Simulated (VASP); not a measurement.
These are PBE GGA with D3 dispersion (Becke-Johnson damping), VASP's PBE PAW potentials (set 64) (plane waves; VASP) values and carry that method's errors.

VASP input:

### KPOINTS
```
Automatic mesh
0
Gamma
12 12 1
0 0 0
```

### INCAR
```
LREAL = .FALSE.
LWAVE = .FALSE.
ISIF = 2
EDIFF = 1E-6
ENCUT = 400
EDIFFG = -0.02
IBRION = 2   ! conjugate gradients
PREC = Accurate
ISMEAR = 0   ! Gaussian
LCHARG = .FALSE.
ALGO = Normal   ! blocked Davidson
GGA = PE   ! PBE
NSW = 30   ! most ionic steps
LASPH = .TRUE.   ! aspherical one-centre terms
NELM = 100
SIGMA = 0.05   ! width (eV)
IVDW = 12   ! D3, Becke-Johnson
SYSTEM = MgI2 monolayer
LMAXMIX = 4
```

### POSCAR
```
MgI2 monolayer
1.0
  4.2983747317   0.0000000000   0.0000000000
 -2.1491873658   3.7225012753   0.0000000000
  0.0000000000   0.0000000000  19.4790081612
I Mg
2 1
Cartesian
  2.1491895151   1.2408325176   8.0581842611
 -0.0000021492   2.4816687577  11.4208239001
  0.0000000000   0.0000000000   9.7395040806
```

POTCAR, in this order: I Mg (PBE.64 set). Program: vasp_std.

Output of the run:

**OUTCAR**
```
 ion  position               nearest neighbor table
   1  0.667  0.333  0.414-   3 3.00   3 3.00   3 3.00
   2  0.333  0.667  0.586-   3 3.00   3 3.00   3 3.00
   3  0.000  0.000  0.500-   1 3.00   2 3.00   2 3.00   1 3.00   1 3.00   2 3.00
  LATTYP: Found a hexagonal cell.
 ALAT       =     4.2983747317
 C/A-ratio  =     4.5317147473
 Subroutine PRICEL returns:
 Original cell was already a primitive cell.
 Subroutine GETGRP returns: Found 12 space group operations
The static configuration has the point symmetry D_3d.
The dynamic configuration has the point symmetry D_3d.
 Subroutine INISYM returns: Found 12 space group operations
 Subroutine IBZKPT returns following result:
 Found     19 irreducible k-points:

 Following reciprocal coordinates:
            Coordinates               Weight
  0.000000  0.000000  0.000000      1.000000
  0.083333 -0.000000  0.000000      6.000000
  0.166667 -0.000000  0.000000      6.000000
  0.250000  0.000000  0.000000      6.000000
  0.333333 -0.000000  0.000000      6.000000
  0.416667 -0.000000  0.000000      6.000000
  0.500000  0.000000  0.000000      3.000000
  0.083333  0.083333  0.000000      6.000000
  0.166667  0.083333  0.000000     12.000000
  0.250000  0.083333  0.000000     12.000000
  0.333333  0.083333  0.000000     12.000000
  0.416667  0.083333  0.000000     12.000000
  0.166667  0.166667  0.000000      6.000000
  0.250000  0.166667  0.000000     12.000000
  0.333333  0.166667  0.000000     12.000000
  0.416667  0.166667  0.000000      6.000000
  0.250000  0.250000  0.000000      6.000000
  0.333333  0.250000  0.000000     12.000000
  0.333333  0.333333  0.000000      2.000000
   k-points           NKPTS =     19   k-points in BZ     NKDIM =     19   number of bands    NBANDS=     12
   number of dos      NEDOS =    301   number of ions     NIONS =      3
   total plane-waves  NPLWV = 100352
...
```

File OSZICAR:
```
       N       E                     dE             d eps       ncg     rms          rms(c)
DAV:   1     0.977180938725E+02    0.97718E+02   -0.40380E+03   456   0.735E+02
DAV:   2     0.398981169377E+01   -0.93728E+02   -0.89182E+02   820   0.129E+02
DAV:   3    -0.751116061444E+01   -0.11501E+02   -0.11424E+02   568   0.571E+01
DAV:   4    -0.790204627952E+01   -0.39089E+00   -0.39060E+00   588   0.129E+01
DAV:   5    -0.791282238327E+01   -0.10776E-01   -0.10776E-01   608   0.251E+00    0.354E+00
DAV:   6    -0.774340105416E+01    0.16942E+00   -0.20432E-01   540   0.242E+00    0.248E+00
DAV:   7    -0.771411604954E+01    0.29285E-01   -0.23141E-01   456   0.259E+00    0.621E-01
DAV:   8    -0.770774133193E+01    0.63747E-02   -0.24857E-02   524   0.902E-01    0.313E-01
DAV:   9    -0.770796543327E+01   -0.22410E-03   -0.25764E-03   588   0.336E-01    0.190E-01
DAV:  10    -0.770791967520E+01    0.45758E-04   -0.17169E-04   564   0.107E-01    0.549E-02
DAV:  11    -0.770795092263E+01   -0.31247E-04   -0.38306E-05   568   0.390E-02    0.614E-02
DAV:  12    -0.770795227098E+01   -0.13483E-05   -0.34096E-06   596   0.113E-02    0.230E-02
DAV:  13    -0.770795725473E+01   -0.49838E-05   -0.34163E-07   420   0.359E-03    0.788E-03
DAV:  14    -0.770797084272E+01   -0.13588E-04   -0.10184E-06   384   0.625E-03    0.128E-02
DAV:  15    -0.770797346040E+01   -0.26177E-05   -0.20887E-07   416   0.317E-03    0.535E-03
DAV:  16    -0.770798350395E+01   -0.10044E-04   -0.44497E-07   364   0.345E-03    0.488E-03
DAV:  17    -0.770798879805E+01   -0.52941E-05   -0.86174E-08   376   0.169E-03    0.206E-03
DAV:  18    -0.770798974871E+01   -0.95067E-06   -0.29849E-08   396   0.959E-04
   1 F= -.83544724E+01 E0= -.83544724E+01  d E =-.835447E+01
       N       E                     dE             d eps       ncg     rms          rms(c)
DAV:   1    -0.771107819421E+01   -0.30894E-02   -0.24306E-01   456   0.286E+00    0.226E-01
DAV:   2    -0.771199787083E+01   -0.91968E-03   -0.10317E-02   548   0.677E-01    0.750E-02
DAV:   3    -0.771198445624E+01    0.13415E-04   -0.14770E-04   584   0.108E-01    0.615E-02
DAV:   4    -0.771197812960E+01    0.63266E-05   -0.24159E-05   560   0.339E-02    0.297E-02
DAV:   5    -0.771197971046E+01   -0.15809E-05   -0.82324E-06   512   0.182E-02    0.523E-03
DAV:   6    -0.771198011213E+01   -0.40167E-06   -0.54337E-07   364   0.550E-03
   2 F= -.83604837E+01 E0= -.83604837E+01  d E =-.601128E-02
       N       E                     dE             d eps       ncg     rms          rms(c)
DAV:   1    -0.770736915314E+01    0.46106E-02   -0.21874E+00   456   0.860E+00    0.705E-01
DAV:   2    -0.771567144821E+01   -0.83023E-02   -0.93176E-02   532   0.203E+00    0.222E-01
DAV:   3    -0.771555701877E+01    0.11443E-03   -0.13439E-03   580   0.324E-01    0.184E-01
DAV:   4    -0.771549049459E+01    0.66524E-04   -0.20697E-04   556   0.998E-02    0.888E-02
DAV:   5    -0.771549433596E+01   -0.38414E-05   -0.73213E-05   520   0.547E-02    0.169E-02
DAV:   6    -0.771549607695E+01   -0.17410E-05   -0.56826E-06   536   0.170E-02    0.108E-02
DAV:   7    -0.771549619723E+01   -0.12027E-06   -0.26738E-07   420   0.419E-03
   3 F= -.83699976E+01 E0= -.83699976E+01  d E =-.155252E-01
       N       E                     dE             d eps       ncg     rms          rms(c)
DAV:   1    -0.771406478090E+01    0.14313E-02   -0.11136E-01   464   0.194E+00    0.153E-01
DAV:   2    -0.771449010190E+01   -0.42532E-03   -0.47381E-03   528   0.458E-01    0.492E-02
DAV:   3    -0.771448499759E+01    0.51043E-05   -0.68211E-05   580   0.730E-02    0.400E-02
DAV:   4    -0.771448268521E+01    0.23124E-05   -0.11036E-05   548   0.230E-02    0.190E-02
DAV:   5    -0.771448368173E+01   -0.99652E-06   -0.36823E-06   496   0.122E-02
   4 F= -.83703211E+01 E0= -.83703211E+01  d E =-.158487E-01
```

File OUTCAR:
```
------------------------ aborting loop because EDIFF is reached ----------------------------------------
 Edisp (eV)   -0.65584
  FORCE on cell =-STRESS in cart. coord.  units (eV):
  Direction    XX          YY          ZZ          XY          YZ          ZX
  --------------------------------------------------------------------------------------
  Total      -1.38316    -1.38316    -0.00834    -0.00000     0.00000     0.00000
  in kB      -7.11010    -7.11010    -0.04289    -0.00000     0.00000     0.00000
  external pressure =       -4.75 kB  Pullay stress =        0.00 kB
  volume of cell :      311.68
      direct lattice vectors                 reciprocal lattice vectors
     4.298374732  0.000000000  0.000000000     0.232646073  0.134318288  0.000000000
    -2.149187366  3.722501275  0.000000000     0.000000000  0.268636577  0.000000000
     0.000000000  0.000000000 19.479008161     0.000000000  0.000000000  0.051337316
 POSITION                                       TOTAL-FORCE (eV/Angst)
 -----------------------------------------------------------------------------------
      2.14919      1.24083      8.11761        -0.000000      0.000000     -0.002022
     -0.00000      2.48167     11.36140         0.000000     -0.000000      0.002022
      0.00000      0.00000      9.73950         0.000000      0.000000     -0.000000
 -----------------------------------------------------------------------------------
    total drift:                                0.000000     -0.000000      0.000000
  FREE ENERGIE OF THE ION-ELECTRON SYSTEM (eV)
  ---------------------------------------------------
  free  energy   TOTEN  =        -8.3703210743 eV

  energy  without entropy=       -8.3703210743  energy(sigma->0) =       -8.37032107

 reached required accuracy - stopping structural energy minimisation
```
(Selected blocks of OUTCAR.)

CONTCAR:
```
MgI2 monolayer
   1.00000000000000
     4.2983747317000001    0.0000000000000000    0.0000000000000000
    -2.1491873658000000    3.7225012753000000    0.0000000000000000
     0.0000000000000000    0.0000000000000000   19.4790081611999994
  I               Mg
     2     1
Direct
     0.6666669999999968    0.3333330000000032    0.4167364067431830
     0.3333330000000032    0.6666669999999968    0.5832635932568169
     0.0000000000000000    0.0000000000000000    0.5000000000000000
```

The cell holds a wide vacuum, so values per volume refer to the whole cell.

The cell is a sheet with vacuum, built from a generated structure. It is stretched by 4% along both in-plane directions and held there while the ions relax, so the in-plane stress stays and the lattice constant isn't the equilibrium one.
